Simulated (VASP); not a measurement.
Consider the following.

```
CELL_PARAMETERS angstrom
      0.00000     2.90362     2.90362
      2.90362     0.00000     2.90362
      2.90362     2.90362     0.00000
ATOMIC_POSITIONS crystal
  Sn 0.00000 0.00000 0.00000
  S  0.50000 0.50000 0.50000
```

The numbers are results of r2SCAN meta-GGA, VASP's PBE PAW potentials (set 64) (plane waves; VASP), not measurements. Settings: 400 eV cut-off, 9×9×9 Γ-centred mesh, tetrahedra with Blöchl corrections, potentials Sn_d S.

Unless said otherwise, spin-orbit coupling is left out, though it shifts the bands of the heavy elements here.

Problem. Give the energies of bands 7 to 13 at the high-symmetry points, in eV from the valence-band maximum.

Solution. 
```tsv
band	Γ	X	U	L	W
7	-5.16	-6.46	-7.67	-8.91	-7.53
8	-3.17	-6.32	-6.03	-2.94	-5.66
9	-3.17	-4.57	-4.09	-2.94	-5.66
10	-3.17	-4.57	-3.01	-0.12	-1.50
11	4.74	2.96	3.02	0.39	1.58
12	4.74	5.45	3.57	1.21	4.41
13	4.74	5.45	4.95	1.21	4.41
```

The gap is direct, 0.02 eV, from the valence maximum at L-W at 0.11 to the conduction minimum at L-W at 0.11.

The structure was generated: SnS was put into the rock salt type (Fm-3m), which need not be its known phase. It was relaxed first, which changed the volume by +34 %.
